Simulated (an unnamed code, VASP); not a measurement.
# GaNCl2 (honeycomb GaN sheet capped with Cl on both sides): VASP beside the unnamed code

Aim: how closely do two programs agree when they are given the same cell, functional and k mesh? The structure shown is the end of the unnamed-code relaxation below.

Main program and level: unnamed code; plane waves, with VASP 6.6.1 beside it; single point at PBE.

**1. The starting structure**

The cell holds 4 atoms: 1 Ga, 1 N and 2 Cl. Its edges and angles: a = 3.403 Å, b = 3.403 Å, c = 17.570 Å, α = 90.0°, β = 90.0°, γ = 120.0°. As first built, before any earlier steps moved the atoms: own sheet built from covalent radii; start for a relaxation. Vacuum lies along c.

**2. The unnamed code: relaxation, PBE**

The unnamed code runs on its default PAW (the set named soft_2) files.

This run makes the geometry at which the two programs are then compared.

input.yaml

```yaml
crystal:
  lattice:
    - [3.4031311541, -2.945e-07, 0.0]
    - [-1.701565322, 2.9471981791, 0.0]
    - [0.0, 0.0, 17.57]
  atoms:
    - { symbol: Ga, position: [0.3333333333, 0.6666666667, 0.513276102] }
    - { symbol: "N", position: [0.6666666667, 0.3333333333, 0.4774612161] }
    - { symbol: Cl, position: [0.3333333333, 0.6666666667, 0.6343857399] }
    - { symbol: Cl, position: [0.6666666667, 0.3333333333, 0.374876932] }
kpoints:
  mp_grid: { grid: [8, 8, 1] }
scf:
  occupations: { method: fermi_dirac, width: 0.05 }
  max_iter: 100
hamiltonian:
  xc: pbe
relax:
  adjacent_minimum: "off"
  f_tol: 0.01
  max_steps: 60
  cell: { fix: [c, alpha, beta] }
```

The run is started by

```bash
> dft run input.yaml --threads 4 --pin off --max-ram 10240MiB --backend cpu --events-out ev --progress --plain --runs-dir out
```

Numbers of over 12 decimals in the logs are rounded to 6 here.

Output:

```text
Engine: dft, aarch64-unknown-linux-gnu
Pseudopotentials: kind: paw
Pseudopotential: Ga, paw, valence charge 13, recommended cutoff 420 eV (normal), Ga.paw
Pseudopotential: N, paw, valence charge 5, recommended cutoff 420 eV (normal), N.paw
Pseudopotential: Cl, paw, valence charge 7, recommended cutoff 420 eV (normal), Cl.paw
Functional definition: PBE
  parameter kappa = 0.804
  parameter beta = 0.066725
  exchange = pbe_x(kappa = kappa, mu = beta*pi^2/3)
  correlation = pbe_c(beta = beta)
Crystal: 4 atoms, lattice volume = 176.222 Å³
Basis set: ecut = 420 eV, 3419 PW (Γ), exchange–correlation on 48×48×240 points (8 copies of the dense FFT grid, shifted against one another)
Bands: 20, of which v1, the nominal top of the filled ones, is band 16 counted from 1 (15 counted from 0)
Symmetry: 6 space group operations
Space group: P3m1 (ITA 156), of the structure as read, at distance tolerance 5.6e-5 Å
k-points: 10 of 64 (time reversal used)
Non-local potential: Ga, projectors of the file, l = 0: 2, l = 1: 2, l = 2: 3, l = 3: 1
Non-local potential: N, projectors of the file, l = 0: 2, l = 1: 2, l = 2: 1
Non-local potential: Cl, projectors of the file, l = 0: 2, l = 1: 2, l = 2: 2
PAW form: soft (Blöchl's): semilocal exchange-correlation on the pseudo side does not see the compensation charge
PAW one-centre angular grid: Ga, 590 points (default); XC on 64 Gauss nodes
PAW one-centre angular grid: N, 110 points (default); XC on 64 Gauss nodes
PAW one-centre angular grid: Cl, 110 points (default); XC on 64 Gauss nodes
Initial density: superposition of atomic densities (neutral atoms: chi_scale 0, normalization atom), corrected by the library's trained network
Initial wavefunctions: pseudopotential atomic-orbital guess
Functional: x = pbe(κ = 0.804, μ = 0.219515), c = pbe(β = 0.066725)
SCF iter   1: F=—  HF=-6326.857897 eV  |F-HF|=—  |Δ(HF+E_count)|=         —  Δρ=2.99e-3  dr2=7.96e-2  ethr=1.77e-3  ⟨swp⟩=7.4  Hψ=1184  notcnv=0
preconditioner: auto → none  [insulator: Δε(μ)=0.940 eV  Ē_g=13.722 eV  σ=0.050 eV  W_gap=1.00  n_scr=10 (ndim 8)  ℏωp=15.8 eV  f_vac=0.567  D(μ)=0.00/eV (n_scr^D=0)  ε∞_Penn≈2.3]
SCF iter   2: F=—  HF=-6326.864794 eV  |F-HF|=—  |Δ(HF+E_count)|=   6.90e-3  Δρ=4.40e-3  dr2=1.20e-1  ethr=2.49e-4  ⟨swp⟩=3.1  Hψ=407  notcnv=0
SCF iter   3: F=—  HF=-6326.841452 eV  |F-HF|=—  |Δ(HF+E_count)|=   2.33e-2  Δρ=9.13e-4  dr2=2.35e-3  ethr=2.49e-4  ⟨swp⟩=3.2  Hψ=341  notcnv=0
SCF iter   4: F=—  HF=-6326.841912 eV  |F-HF|=—  |Δ(HF+E_count)|=   4.60e-4  Δρ=2.62e-4  dr2=1.12e-4  ethr=7.36e-6  ⟨swp⟩=2.4  Hψ=381  notcnv=0
SCF iter   5: F=—  HF=-6326.842042 eV  |F-HF|=—  |Δ(HF+E_count)|=   1.30e-4  Δρ=1.48e-4  dr2=5.74e-5  ethr=3.51e-7  ⟨swp⟩=2.2  Hψ=387  notcnv=0
SCF iter   6: F=—  HF=-6326.842029 eV  |F-HF|=—  |Δ(HF+E_count)|=   1.34e-5  Δρ=6.72e-5  dr2=1.43e-5  ethr=1.79e-7  ⟨swp⟩=2.0  Hψ=271  notcnv=0
SCF iter   7: F=—  HF=-6326.842037 eV  |F-HF|=—  |Δ(HF+E_count)|=   7.95e-6  Δρ=2.68e-5  dr2=1.12e-6  ethr=4.46e-8  ⟨swp⟩=2.0  Hψ=246  notcnv=0
SCF iter   8: F=-6326.842039 eV  HF=-6326.842039 eV  |F-HF|=1.42e-7  |Δ(HF+E_count)|=   2.15e-6  Δρ=6.81e-6  dr2=4.27e-8  ethr=3.13e-10  ⟨swp⟩=3.8  Hψ=984  notcnv=0
SCF 1 converged in 8 iterations: F = -6326.842039 eV  dr2 = 4.27e-8
  greatest PAW one-centre occupation: 0.996 electrons in one spin orbital (limit 2), on the Ga atom at site 0 (counted from 0), in its partial waves of l = 2
relax step   1: F+E_penalty+E_count = -6326.84203923 eV  Δ(F+E_penalty+E_count) = +0.000e0 eV  max|allowed force component| = 6.845e-3 eV/Å  Δτ_max = 0.0000 Å  P = +0.021 GPa  Ω = 176.222 Å³  fix = [c, alpha, beta]  reactions: c -0.007 GPa  (8 SCF iters, dr2 threshold 1.00e-7 eV, accepted)
Initial density: handed on by an earlier stage of this run
Initial wavefunctions: pseudopotential atomic-orbital guess (no wavefunctions were taken with the density)
iter 1 solved again at ethr=3.22e-7 eV; its pass at ethr=3.10e-3 eV (dr2=1.03e-4 eV) is discarded
SCF iter   1: F=—  HF=-6326.842064 eV  |F-HF|=—  |Δ(HF+E_count)|=         —  Δρ=6.96e-6  dr2=4.67e-8  ethr=3.22e-7  ⟨swp⟩=3.6  Hψ=1710  notcnv=0
eigensolver tolerance schedule: the retry pair's looser diagonalisation over-reported the residual by 2209.10 of it (diagonalisation noise at 0.30 of the residual, at the tolerance the schedule requests for it); recorded, not acted on — ethr = c·dr2/N_el stays at c = 1.0e-1
preconditioner: auto → none  [insulator: Δε(μ)=0.897 eV  Ē_g=13.681 eV  σ=0.050 eV  W_gap=1.00  n_scr=10 (ndim 8)  ℏωp=15.8 eV  f_vac=0.567  D(μ)=0.00/eV (n_scr^D=0)  ε∞_Penn≈2.3]
SCF iter   2: F=—  HF=-6326.842039 eV  |F-HF|=—  |Δ(HF+E_count)|=   2.48e-5  Δρ=3.80e-6  dr2=2.77e-8  ethr=1.46e-10  ⟨swp⟩=3.0  Hψ=506  notcnv=0
SCF iter   3: F=—  HF=-6326.842039 eV  |F-HF|=—  |Δ(HF+E_count)|=   3.61e-8  Δρ=2.90e-6  dr2=3.17e-8  ethr=8.67e-11  ⟨swp⟩=2.0  Hψ=281  notcnv=0
SCF iter   4: F=—  HF=-6326.842039 eV  |F-HF|=—  |Δ(HF+E_count)|=   1.04e-8  Δρ=5.34e-7  dr2=4.13e-10  ethr=8.67e-11  ⟨swp⟩=2.0  Hψ=248  notcnv=0
SCF iter   5: F=—  HF=-6326.842039 eV  |F-HF|=—  |Δ(HF+E_count)|=   1.17e-9  Δρ=1.80e-7  dr2=1.35e-10  ethr=1.29e-12  ⟨swp⟩=2.2  Hψ=358  notcnv=0
SCF iter   6: F=-6326.842039 eV  HF=-6326.842039 eV  |F-HF|=2.73e-12  |Δ(HF+E_count)|=  2.73e-12  Δρ=7.48e-8  dr2=1.88e-11  ethr=1.00e-12  ⟨swp⟩=4.0  Hψ=833  notcnv=0
SCF 2 converged in 6 iterations: F = -6326.842039 eV  dr2 = 1.88e-11
relax step   2: F+E_penalty+E_count = -6326.84203924 eV  Δ(F+E_penalty+E_count) = -1.502e-8 eV  max|allowed force component| = 6.820e-3 eV/Å  Δτ_max = 0.0000 Å  P = +0.021 GPa  Ω = 176.222 Å³  fix = [c, alpha, beta]  reactions: c -0.007 GPa  stress off target by 3.52e-2 GPa on what of the cell is left free  SCF on the basis re-selected at this cell (its energy is not comparable with the rows above)  (6 SCF iters)
basis re-selected at this cell: Δ(F+E_penalty+E_count) = -1.502e-8 eV, ΔP = -0.000 GPa vs the last step (what re-selecting the basis moved, of the pressure what is left beyond the Pulay correction that the steps carried, after the strain that the cell walked since its last selection, with what the two solves' SCF thresholds leave and, on support functions, any second-order correction that the steps lacked; it is no m [...]
SCF converged after 6 iterations
Free energy (F): -6326.842039 eV
Harris-Foulkes:  -6326.842039 eV  (|F-HF|=2.73e-12)
Internal energy: -6326.842032 eV  (E = F + TS)
E sigma→0 (E₀):  -6326.842035 eV
Entropy (-TS):   -0.000008 eV (-0.002 meV/atom)
Fermi energy:    -1.120422 eV
--- Per-component energies (eV) ---
  E_band       = -336.024409
  E_kinetic    = 564.013146
  E_local      = -15568.207025  (includes V_loc(G=0)·N_el)
  E_nonlocal   = 531.926155
  E_hartree    = 7471.066548
  E_xc         = -340.258122
  E_vxc        = -374.387413  (∫ρ·V_xc dr)
  E_paw        = -3438.741642  (= ΣΔE_a)
  E_vpaw       = -431.502340  (= ΣTr[D̂ρ^β])
  E_aug_tail   = 0.000144  (compensation charges beyond the density's cutoff)
  E_ewald      = 4453.358764
  E_smearing   = -0.000008  (= −TS)
  E_closure    = -0.000000  (closes the sum)
  Σ components = -6326.842039   (vs F -6326.842039, Δ=0.00e0)
--- Forces (eV/Å), atoms counted from 1 ---
  atom   1  Ga     0.00000000    -0.00000000     0.00682057
  atom   2  N     -0.00000000     0.00000000    -0.00039817
  atom   3  Cl     0.00000000    -0.00000000    -0.00261143
  atom   4  Cl     0.00000000    -0.00000000    -0.00380947
  max |Σ_I F_I| component: 1.50e-6 eV/Å
--- Stress (GPa, compression-positive) ---
        0.035203      -0.000000       0.000000
       -0.000000       0.035203       0.000000
        0.000000       0.000000      -0.006947
  P = ⅓ Tr σ = 0.0212 GPa (0.212 kbar)
--- Relaxed structure (1 steps of the walk, 1 accepted, 1 SCFs on fresh bases) ---
  F+E_penalty+E_count = -6326.84203924 eV   max|allowed force component| = 6.820e-3 eV/Å   (the final SCF, on the basis selected at the relaxed cell)
  cell:  # Å, volume = 176.2219 Å³
    - [3.403131, -2.9450318616687524e-7, 0.0]
    - [-1.701565, 2.947198, 0.0]
    - [0.0, 0.0, 17.57]
  atoms:
    - { symbol: Ga, position: [0.333333, 0.666667, 0.513276102] }
    - { symbol: N, position: [0.666667, 0.333333, 0.4774612161] }
    - { symbol: Cl, position: [0.333333, 0.666667, 0.6343857399] }
    - { symbol: Cl, position: [0.666667, 0.333333, 0.374876932] }
```

It took 1.6 s on 4 threads of Arm Neoverse V2, shared host; peak memory 0.4 GiB.

Reading the cycles: dr2 is the Hartree energy of the density residual (eV), the measure of convergence; HF is the Harris–Foulkes estimate of the energy, which meets the free energy F at convergence.

**3. VASP: single point, PBE**

The same cell, functional, mesh and smearing now go to VASP, with its own data sets and cutoff.

Lines of VASP's logs that name or quote its potential files are left out.

INCAR

```
SYSTEM = GaNCl2
PREC = Accurate
ENCUT = 600
EDIFF = 1E-06
NELM = 120
ISMEAR = -1
SIGMA = 0.05
LREAL = .FALSE.
ALGO = Normal
GGA = PE
NBANDS = 22
LORBIT = 11
LWAVE = .FALSE.
LCHARG = .FALSE.
ISIF = 2
LASPH = .TRUE.
GGA_COMPAT = .FALSE.
EFERMI = MIDGAP
```

POSCAR

```
GaNCl2
1.0
    3.4031311541     -0.0000002945      0.0000000000
   -1.7015653220      2.9471981791      0.0000000000
    0.0000000000      0.0000000000     17.5700000000
Ga N Cl
1 1 2
Direct
    0.3333333333      0.6666666667      0.5132761020
    0.6666666667      0.3333333333      0.4774612161
    0.3333333333      0.6666666667      0.6343857399
    0.6666666667      0.3333333333      0.3748769320
```

KPOINTS

```
Automatic mesh
0
Gamma
8 8 1
0 0 0
```

The projector-augmented-wave data sets are Ga_d, N and Cl (PBE family, release 64).

The run is started by

```bash
> mpirun -np 1 vasp_std
```

Output:

```text
[banner, memory and clock lines left out]
running    1 mpi-ranks, on    1 nodes
 distrk:  each k-point on    1 cores,    1 groups
 distr:  one band on    1 cores,    1 groups

 POSCAR found type information on POSCAR GaN Cl
 POSCAR found :  3 types and       4 ions
 LDA part: xc-table for (Slater+PW92), standard interpolation
 POSCAR, INCAR and KPOINTS ok, starting setup
 FFT: planning ... GRIDC
 FFT: planning ... GRID_SOFT
 FFT: planning ... GRID
 WAVECAR not read
 entering main loop
       N       E                     dE             d eps       ncg     rms          rms(c)
DAV:   1     0.317997218376E+03    0.31800E+03   -0.14782E+04   440   0.155E+03
DAV:   2     0.284735667616E+02   -0.28952E+03   -0.27431E+03   610   0.364E+02
DAV:   3    -0.150801772980E+02   -0.43554E+02   -0.42504E+02   542   0.135E+02
DAV:   4    -0.171890041443E+02   -0.21088E+01   -0.20959E+01   592   0.356E+01
DAV:   5    -0.172405914458E+02   -0.51587E-01   -0.51550E-01   550   0.473E+00    0.125E+01
DAV:   6    -0.158990921636E+02    0.13415E+01   -0.30128E+00   624   0.306E+01    0.666E+00
DAV:   7    -0.157906816616E+02    0.10841E+00   -0.71922E-01   536   0.878E+00    0.395E+00
DAV:   8    -0.157976099282E+02   -0.69283E-02   -0.31258E-01   628   0.468E+00    0.963E-01
DAV:   9    -0.157867930932E+02    0.10817E-01   -0.37538E-02   572   0.235E+00    0.597E-01
DAV:  10    -0.157862268133E+02    0.56628E-03   -0.15088E-02   550   0.739E-01    0.233E-01
DAV:  11    -0.157861153141E+02    0.11150E-03   -0.78982E-04   602   0.338E-01    0.109E-01
DAV:  12    -0.157859990218E+02    0.11629E-03   -0.30853E-04   558   0.185E-01    0.368E-02
DAV:  13    -0.157860256023E+02   -0.26581E-04   -0.11172E-04   556   0.799E-02    0.263E-02
DAV:  14    -0.157860590775E+02   -0.33475E-04   -0.16246E-05   530   0.352E-02    0.213E-02
DAV:  15    -0.157861182180E+02   -0.59140E-04   -0.26205E-05   494   0.253E-02    0.105E-02
DAV:  16    -0.157861911735E+02   -0.72955E-04   -0.16392E-05   524   0.258E-02    0.104E-02
DAV:  17    -0.157862712734E+02   -0.80100E-04   -0.55219E-06   480   0.148E-02    0.930E-03
DAV:  18    -0.157863100450E+02   -0.38772E-04   -0.22023E-06   444   0.129E-02    0.479E-03
DAV:  19    -0.157863385169E+02   -0.28472E-04   -0.12627E-06   410   0.707E-03    0.232E-03
DAV:  20    -0.157863532291E+02   -0.14712E-04   -0.54913E-07   380   0.461E-03    0.251E-03
DAV:  21    -0.157863657557E+02   -0.12527E-04   -0.52600E-07   384   0.371E-03    0.127E-03
DAV:  22    -0.157863668127E+02   -0.10570E-05   -0.51560E-08   394   0.163E-03    0.742E-04
DAV:  23    -0.157863676501E+02   -0.83740E-06   -0.29678E-08   358   0.115E-03
   1 F= -.15786368E+02 E0= -.15786364E+02  d E =-.766164E-05
```

Hardware: 1 MPI rank of AMD EPYC 9R45 (Zen 5), shared host.

From OUTCAR (step 3):

```text
ion  position               nearest neighbor table
   1  0.333  0.667  0.513-   2 2.06   2 2.06   2 2.06   3 2.13
   2  0.667  0.333  0.477-   4 1.80   1 2.06   1 2.06   1 2.06
   3  0.333  0.667  0.634-   1 2.13
   4  0.667  0.333  0.375-   2 1.80

  LATTYP: Found a hexagonal cell.
 ALAT       =     3.4031311541
 C/A-ratio  =     5.1628924083

 Subroutine GETGRP returns: Found  6 space group operations
 (whereof  6 operations were pure point group operations)

The static configuration has the point symmetry C_3v.

 Found     10 irreducible k-points:

   k-points           NKPTS =     10   k-points in BZ     NKDIM =     10   number of bands    NBANDS=     22

   dimension x,y,z NGX =    28 NGY =   28 NGZ =  140
   dimension x,y,z NGXF=    56 NGYF=   56 NGZF=  280

   ENCUT  =  600.0 eV  44.10 Ry    6.64 a.u.   6.80  6.80 35.09*2*pi/ulx,y,z

   NELECT =      32.0000    total number of electrons

 k-points in reciprocal lattice and weights: Automatic mesh
   0.00000000  0.00000000  0.00000000       0.016
   0.12500000  0.00000000  0.00000000       0.094
   0.25000000  0.00000000  0.00000000       0.094
   0.37500000  0.00000000  0.00000000       0.094
   0.50000000  0.00000000  0.00000000       0.047
   0.12500000  0.12500000  0.00000000       0.094
   0.25000000  0.12500000  0.00000000       0.188
   0.37500000  0.12500000  0.00000000       0.188
   0.25000000  0.25000000  0.00000000       0.094
   0.37500000  0.25000000  0.00000000       0.094

 average (electrostatic) potential at core
       1 -72.5893       2 -72.1356       3 -96.6602       4 -98.3783

 E-fermi :  -2.0230

 k-point     1 :       0.0000    0.0000    0.0000
  band No.  band energies     occupation
    ...
     12      -5.7349      2.00000
     13      -2.9533      2.00000
     14      -2.9533      2.00000
     15      -2.5026      1.99986
     16      -2.5026      1.99986
     17      -1.6059      0.00048
     18       0.2426      0.00000
     19       2.9982      0.00000
     20       3.2947      0.00000
     21       4.1523      0.00000
    ...

 k-point     2 :       0.1250    0.0000    0.0000
  band No.  band energies     occupation
    ...
     12      -5.8669      2.00000
     13      -3.4328      2.00000
     14      -3.0837      2.00000
     15      -3.0350      2.00000
     16      -2.5745      1.99997
     17      -1.0040      0.00000
     18       0.4961      0.00000
     19       3.2571      0.00000
     20       3.5712      0.00000
     21       4.2822      0.00000
    ...

 k-point     3 :       0.2500    0.0000    0.0000
  band No.  band energies     occupation
    ...
     12      -5.9370      2.00000
     13      -4.3438      2.00000
     14      -3.9899      2.00000
     15      -3.3650      2.00000
     16      -2.7530      2.00000
     17      -0.3333      0.00000
     18       1.0981      0.00000
     19       3.2806      0.00000
     20       4.1609      0.00000
     21       4.4229      0.00000
    ...

  Total        0.0262201      0.0262201     -0.2724875      0.0000000      0.0000000      0.0000000
  in kB        0.2383888      0.2383888     -2.4774070      0.0000000      0.0000000      0.0000000
  external PRESSURE =      -0.6668765 kB  Pullay stress =       0.0000000 kB

  energy-cutoff  :      600.00
  volume of cell :      176.22
      direct lattice vectors                 reciprocal lattice vectors
     3.403131154 -0.000000294  0.000000000     0.293847050  0.169652639  0.000000000
    -1.701565322  2.947198179  0.000000000     0.000000029  0.339305330  0.000000000
     0.000000000  0.000000000 17.570000000     0.000000000  0.000000000  0.056915196

 POSITION                                       TOTAL-FORCE (eV/Angst)
 -----------------------------------------------------------------------------------
      0.00000      1.96480      9.01826         0.000000      0.000000      0.078317
      1.70157      0.98240      8.38899        -0.000000     -0.000000     -0.121621
      0.00000      1.96480     11.14616        -0.000000     -0.000000     -0.041554
      1.70157      0.98240      6.58659        -0.000000      0.000000      0.084858
 -----------------------------------------------------------------------------------
    total drift:                                0.000001     -0.000001      0.000925

  FREE ENERGIE OF THE ION-ELECTRON SYSTEM (eV)
  ---------------------------------------------------
  free  energy   TOTEN  =       -15.7863676501 eV

  energy  without entropy=      -15.7863599885  energy(sigma->0) =      -15.78636382

 total charge
# of ion       s       p       d       tot
------------------------------------------
    1        0.777   0.744  10.110  11.632
    2        1.247   2.352   0.000   3.599
    3        1.609   3.515   0.000   5.124
    4        1.614   3.431   0.000   5.045
--------------------------------------------------
tot          5.247  10.042  10.110  25.400

[... 3 further parts left out ...]
```

The gap is read on the k-mesh alone, so it is an upper bound where the band edges lie off the mesh.

[end of part 1 of 2]

[Lines on the potential files, build, host, timing and source positions are cut from VASP's logs without a mark.]

[Logs are printed without paths, hosts, clocks, repeated set-up lines and the standing remarks that a program may print on its own settings, such as how far it seeks lower states.]

[Hosts, paths, dates, database ids (printed as entryN), source tags and the programs' standing remarks are cut or masked in the printed files.]
